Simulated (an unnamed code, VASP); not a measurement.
# SiTe2 in two plane-wave programs, part 2 of 2

Aim: how closely do two programs agree when they are given the same cell, functional and k mesh? The cell is generated by rule, not measured, and may not be a known phase. The cell is taken from a series of runs on this material, whose earlier steps may have relaxed, scaled, displaced or heated it; both programs get it as it stands.

VASP 6.6.1 and the unnamed code.

So far: Starting point; VASP: relaxation of cell and atoms, r2SCAN.

The structure was built from a prototype and need not be the compound's stable phase.

### 3. The unnamed code: relaxation of cell and atoms, r2SCAN

Level of this step: the unnamed code beside VASP: Kohn-Sham DFT, plane waves, r2SCAN (unnamed code).

The unnamed code runs on its default PAW (the set named soft_2) files.

The same cell, functional, mesh and smearing now go to the unnamed code, which takes its cutoff from its data sets.

input.yaml

```yaml
crystal:
  lattice:
    - [6.4069758316, 0.0, 0.0]
    - [0.0, 6.4069758316, 0.0]
    - [0.0, 0.0, 4.0824870328]
  atoms:
    - { symbol: Si, position: [0.0, 0.0, 0.0] }
    - { symbol: Si, position: [0.5, 0.5, 0.5] }
    - { symbol: Te, position: [0.3008457272, 0.3008457272, 0.0] }
    - { symbol: Te, position: [0.6991542728, 0.6991542728, 0.0] }
    - { symbol: Te, position: [0.8008457272, 0.1991542728, 0.5] }
    - { symbol: Te, position: [0.1991542728, 0.8008457272, 0.5] }
kpoints:
  mp_grid: { grid: [6, 6, 10] }
hamiltonian:
  xc: r2scan
scf:
  occupations: { method: gaussian, width: 0.1 }
output:
  forces: true
  stress: true
  eigenvalues: true
  write_density: true
  write_potential: true
  elf: true
  volumetric_format: npy
relax:
  adjacent_minimum: "off"
  f_tol: 0.005
  max_steps: 80
  cell: { stress_tol: 0.05 }
```

Started as:

```console
$ dft run input.yaml --threads 8 --pin off --max-ram 14336MiB --backend cpu --events-out ev --progress --plain --runs-dir out
```

Numbers of over 12 decimals in the logs are rounded to 6 here.

Log:

```text
Engine: dft, aarch64-unknown-linux-gnu
Pseudopotentials: kind: paw
Pseudopotential: Si, paw, valence charge 4, recommended cutoff 500 eV (meta_gga), Si.paw
Pseudopotential: Te, paw, valence charge 16, recommended cutoff 500 eV (meta_gga), Te.paw
Functional definition: r2SCAN
  parameter k0 = 0.174
  parameter k1 = 0.065
  parameter a1 = 4.9479
  exchange = r2scan_x(k0 = k0, k1 = k1, a1 = a1)
  correlation = r2scan_c
Crystal: 6 atoms, lattice volume = 167.583 Å³
Basis set: ecut = 500 eV, 4251 PW (Γ), exchange–correlation on 192×192×120 points (64 copies of the dense FFT grid, shifted against one another)
Bands: 44, of which v1, the nominal top of the filled ones, is band 36 counted from 1 (35 counted from 0)
Symmetry: 16 space group operations
Space group: P42/mnm (ITA 136), of the structure as read, at distance tolerance 5.5e-5 Å
k-points: 60 of 360
Non-local potential: Si, projectors of the file, l = 0: 2, l = 1: 2, l = 2: 2
Non-local potential: Te, projectors of the file, l = 0: 2, l = 1: 2, l = 2: 2, l = 3: 2
PAW form: soft (Blöchl's): semilocal exchange-correlation on the pseudo side does not see the compensation charge
PAW frozen core: Si, regenerated for the run's functional (the file was generated under x = pbe(κ = 0.804, μ = 0.219515), c = pbe(β = 0.066725))
PAW frozen core: Te, regenerated for the run's functional (the file was generated under x = pbe(κ = 0.804, μ = 0.219515), c = pbe(β = 0.066725))
PAW one-centre angular grid: Si, 302 points (default); XC on 160 Gauss nodes
PAW one-centre angular grid: Te, 590 points (default); XC on 160 Gauss nodes
Initial density: superposition of atomic densities (neutral atoms: chi_scale 0, normalization atom), corrected by the library's trained network
Initial wavefunctions: pseudopotential atomic-orbital guess
Functional: x = r2scan, c = r2scan; τ floored in thin density (d = 2e-4 eV/Å³)
SCF iter   1: F=—  HF=-29255.766771 eV  |F-HF|=—  |Δ(HF+E_count)|=         —  Δρ=4.97e-3  dr2=7.72e-2  dr2_τ=8.09e-3  ethr=1.77e-3  ⟨swp⟩=7.5  Hψ=11404  notcnv=0  defer=12
preconditioner: auto → Kerker (q_TF=auto, 2.370 Å⁻¹)  [metal: Δε(μ)=0.007 eV  Ē_g=8.765 eV  σ=0.100 eV  W_gap=0.04  n_scr=38 (ndim 8)  ℏωp=16.2 eV  f_vac=0.000  D(μ)=2.82/eV (n_scr^D=10)]
SCF iter   2: F=—  HF=-29255.806176 eV  |F-HF|=—  |Δ(HF+E_count)|=   3.94e-2  Δρ=3.07e-3  dr2=2.67e-2  dr2_τ=9.95e-5  ethr=1.07e-4  ⟨swp⟩=2.0  Hψ=4162  notcnv=0  defer=135
SCF iter   3: F=—  HF=-29255.801660 eV  |F-HF|=—  |Δ(HF+E_count)|=   4.52e-3  Δρ=5.26e-4  dr2=4.45e-4  dr2_τ=1.29e-5  ethr=3.70e-5  ⟨swp⟩=2.0  Hψ=3188  notcnv=0  defer=135
SCF iter   4: F=—  HF=-29255.801747 eV  |F-HF|=—  |Δ(HF+E_count)|=   8.71e-5  Δρ=2.29e-4  dr2=1.55e-4  dr2_τ=9.29e-7  ethr=6.18e-7  ⟨swp⟩=3.0  Hψ=5039  notcnv=0  defer=135
SCF iter   5: F=—  HF=-29255.801760 eV  |F-HF|=—  |Δ(HF+E_count)|=   1.34e-5  Δρ=8.48e-5  dr2=3.33e-5  dr2_τ=1.94e-7  ethr=2.15e-7  ⟨swp⟩=2.2  Hψ=3072  notcnv=0  defer=135
SCF iter   6: F=—  HF=-29255.801787 eV  |F-HF|=—  |Δ(HF+E_count)|=   2.72e-5  Δρ=3.03e-5  dr2=3.29e-6  dr2_τ=1.78e-8  ethr=4.63e-8  ⟨swp⟩=2.0  Hψ=3365  notcnv=0  defer=135
SCF iter   7: F=—  HF=-29255.801788 eV  |F-HF|=—  |Δ(HF+E_count)|=   6.90e-7  Δρ=9.02e-6  dr2=1.58e-7  dr2_τ=2.99e-9  ethr=4.57e-9  ⟨swp⟩=2.0  Hψ=3449  notcnv=0  defer=135
SCF iter   8: F=-29255.801788 eV  HF=-29255.801788 eV  |F-HF|=2.86e-9  |Δ(HF+E_count)|=   3.00e-8  Δρ=2.92e-6  dr2=1.46e-8  dr2_τ=6.07e-10  ethr=1.39e-10  ⟨swp⟩=15.5  Hψ=19264  notcnv=0
SCF 1 converged in 8 iterations: F = -29255.801788 eV  dr2 = 1.46e-8
  greatest PAW one-centre occupation: 0.997 electrons in one spin orbital (limit 2), on the Te atom at site 5 (counted from 0), in its partial waves of l = 2
relax step   1: F+E_penalty+E_count = -29255.80178798 eV  Δ(F+E_penalty+E_count) = +0.000e0 eV  max|allowed force component| = 8.592e-2 eV/Å  Δτ_max = 0.0000 Å  P = +0.271 GPa  Ω = 167.583 Å³  (8 SCF iters, dr2 threshold 1.00e-7 eV, accepted)
[...]
relax step   3: F+E_penalty+E_count = -29255.81337533 eV  Δ(F+E_penalty+E_count) = -1.166e-3 eV  max|allowed force component| = 1.483e-2 eV/Å  Δτ_max = 0.0073 Å  P = -0.013 GPa  Ω = 169.042 Å³  energy of the carried Pulay correction = -1.499e-4 eV  (5 SCF iters, dr2 threshold 3.50e-7 eV, accepted)
[...]
relax step   4: F+E_penalty+E_count = -29255.81359221 eV  Δ(F+E_penalty+E_count) = -2.169e-4 eV  max|allowed force component| = 1.238e-3 eV/Å  Δτ_max = 0.0037 Å  P = +0.025 GPa  Ω = 168.979 Å³  energy of the carried Pulay correction = -1.434e-4 eV  (6 SCF iters, dr2 threshold 1.37e-8 eV, accepted)
[...]
relax step   5: F+E_penalty+E_count = -29255.81376000 eV  Δ(F+E_penalty+E_count) = -1.678e-4 eV  max|allowed force component| = 1.253e-3 eV/Å  Δτ_max = 0.0000 Å  P = +0.026 GPa  Ω = 168.979 Å³  stress off target by 3.54e-2 GPa  SCF on the basis re-selected at this cell (its energy is not comparable with the rows above)  (5 SCF iters)
basis re-selected at this cell: Δ(F+E_penalty+E_count) = -1.678e-4 eV, ΔP = +0.001 GPa vs the last step (what re-selecting the basis moved, of the pressure what is left beyond the Pulay correction that the steps carried, after the strain that the cell walked since its last selection, with what the two solves' SCF thresholds leave and, on support functions, any second-order correction that the steps lacked; it is no m [...]
SCF converged after 5 iterations
Free energy (F): -29255.813760 eV
Harris-Foulkes:  -29255.813760 eV  (|F-HF|=2.91e-11)
Internal energy: -29255.796274 eV  (E = F + TS)
E sigma→0 (E₀):  -29255.805017 eV
Entropy (-TS):   -0.017486 eV (-2.914 meV/atom)
Fermi energy:    8.367545 eV
--- Per-component energies (eV) ---
  E_band       = -1083.363310
  E_kinetic    = 801.051326
  E_local      = -5255.938635  (includes V_loc(G=0)·N_el)
  E_nonlocal   = -1193.878359
  E_hartree    = 3324.877350
  E_xc         = -562.350427
  E_vxc        = -544.858825  (∫ρ·V_xc dr)
  E_paw        = -19784.273067  (= ΣΔE_a)
  E_vpaw       = -1570.839924  (= ΣTr[D̂ρ^β])
  E_aug_tail   = -0.000147  (compensation charges beyond the density's cutoff)
  E_vtau       = 31.346769  (kinetic-family band-sum trace: ∫τ·v_τ [+ j·A + Jᵃ·Aᵃ] dr)
  E_ewald      = -6586.270872
  E_core_change = 0.986556  (= ΣΔE_core)
  E_smearing   = -0.017486  (= −TS)
  E_closure    = -0.000000  (closes the sum)
  Σ components = -29255.813760   (vs F -29255.813760, Δ=0.00e0)
--- Forces (eV/Å), atoms counted from 1 ---
  atom   1  Si    -0.00000000     0.00000000     0.00000000
  atom   2  Si     0.00000000     0.00000000     0.00000000
  atom   3  Te    -0.00125285    -0.00125285     0.00000000
  atom   4  Te     0.00125285     0.00125285     0.00000000
  atom   5  Te    -0.00125285     0.00125285     0.00000000
  atom   6  Te     0.00125285    -0.00125285     0.00000000
  max |Σ_I F_I| component: 3.47e-18 eV/Å
--- Stress (GPa, compression-positive) ---
        0.021644       0.000000       0.000000
        0.000000       0.021644       0.000000
        0.000000       0.000000       0.035362
  P = ⅓ Tr σ = 0.0262 GPa (0.262 kbar)
--- Band table (eV; the first three rows and the last of 60) ---
  k-point 0: bands = [... 32 lower, 7.3346, 7.3346, 8.4435, 8.4435, 8.7903, 9.2835, 10.4480, 10.4480, ... 4 higher]
  k-point 1: bands = [... 32 lower, 6.6470, 7.8840, 8.4939, 8.4939, 9.1313, 9.3675, 10.8870, 10.8870, ... 4 higher]
  k-point 2: bands = [... 32 lower, 5.5576, 8.1819, 8.1819, 8.4654, 8.6784, 10.4838, 11.3144, 11.6013, ... 4 higher]
  k-point 59: bands = [... 32 lower, 7.1951, 7.1951, 7.6390, 7.6390, 8.2452, 8.2452, 11.8843, 11.8843, ... 4 higher]
--- Relaxed structure (4 steps of the walk, 4 accepted, 1 SCFs on fresh bases) ---
  F+E_penalty+E_count = -29255.81376000 eV   max|allowed force component| = 1.253e-3 eV/Å   (the final SCF, on the basis selected at the relaxed cell)
  cell:  # Å, volume = 168.9789 Å³
    - [6.474246, 0, 0.0]
    - [0, 6.474246, 0.0]
    - [0.0, 0.0, 4.031382]
  atoms:
    - { symbol: Si, position: [1.0153328506139382e-19, 0, 0.0] }
    - { symbol: Si, position: [0.5, 0.5, 0.500000] }
    - { symbol: Te, position: [0.302255, 0.302255, 0.0] }
    - { symbol: Te, position: [0.697745, 0.697745, 0.0] }
    - { symbol: Te, position: [0.802255, 0.197745, 0.500000] }
    - { symbol: Te, position: [0.197745, 0.802255, 0.500000] }
```

It took 61 s on 8 threads of Arm Neoverse N1, shared host; peak memory 1.3 GiB.

### 4. Differences

Known differences besides the potentials themselves: VASP keeps PBE cores, the unnamed code makes them for the functional; the data sets hold 72 valence electrons in the unnamed code (on its default PAW (the set named soft_2) files) and 32 in VASP; the cutoff is 500 eV in the unnamed code and 550 eV in VASP; the unnamed code adds a Pulay correction to the stress that steers its cell, VASP none. Total energies have different zeros and are not compared.

The two programs side by side:

| quantity | unnamed code | VASP | difference |
| --- | --- | --- | --- |
| volume (Å³) | 168.98 | 169.07 | -0.05 % |
| edge a after relaxation, in the typed setting (Å) | 6.474 | 6.472 | +0.03 % |
| edge c after relaxation, in the typed setting (Å) | 4.031 | 4.036 | -0.12 % |

### 5. Outcome

```json
{"difference in edge c after relaxation, in the typed setting (relaxation of cell and atoms, r2SCAN)": "-0.12 %"}
```

What this shows: The difference in edge c after relaxation, in the typed setting is -0.12 % (relaxation of cell and atoms, r2SCAN), within the 1.2 % picked in this series as the mark of a large difference, as far as the stopping tolerances let one tell. The data sets hold unlike numbers of valence electrons (72 in the unnamed code and 32 in VASP), so part of the differences may come from the potentials. Such differences can come from data sets, numerical settings and the points named under the comparisons, not from the functional's error against experiment.

[Lines on the potential files, build, host, timing and source positions are cut from VASP's logs without a mark.]

[Logs are printed without paths, hosts, clocks, repeated set-up lines and the standing remarks that a program may print on its own settings, such as how far it seeks lower states.]

[Hosts, paths, dates, database ids (printed as entryN), source tags and the programs' standing remarks are cut or masked in the printed files.]

[VASP runs that did not converge can be left out without a line of their own.]
